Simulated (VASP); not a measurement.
Consider the following.

```
SnTe
1.0
    0.00000     3.14254     3.14254
    3.14254     0.00000     3.14254
    3.14254     3.14254     0.00000
Sn Te
1 1
Cartesian
  0.00000   0.00000   0.00000
  3.14254   3.14254   3.14254
```

The numbers are results of PBEsol GGA, VASP's PBE PAW potentials (set 64) (plane waves; VASP), not measurements. Spin–orbit coupling is left out. Run with 480 eV cut-off, 8×8×8 Γ-centred mesh, Gaussian smearing of 0.050 eV, potentials Sn_d Te.

Each relaxation starts from this cell; other phases were not tried.

Question: The cell is relaxed at 5 GPa. What happens?

Answer: The volume per atom goes from 31.03 to 28.53 Å³ (-8.1 %), and the cell becomes a = b = c = 6.1115 Å, α = β = γ = 90.00°, space group Fm-3m.

Question: The cell is relaxed at 20 GPa. What happens?

Answer: The volume per atom goes from 31.03 to 24.28 Å³ (-21.8 %), and the cell becomes a = b = c = 5.792 Å, α = β = γ = 90.00°, space group Fm-3m.

Failed runs are left out, and for metals the shear rows, which the mesh's noise covers.

The compound is SnTe in the rock salt structure, which distorts at low temperature.
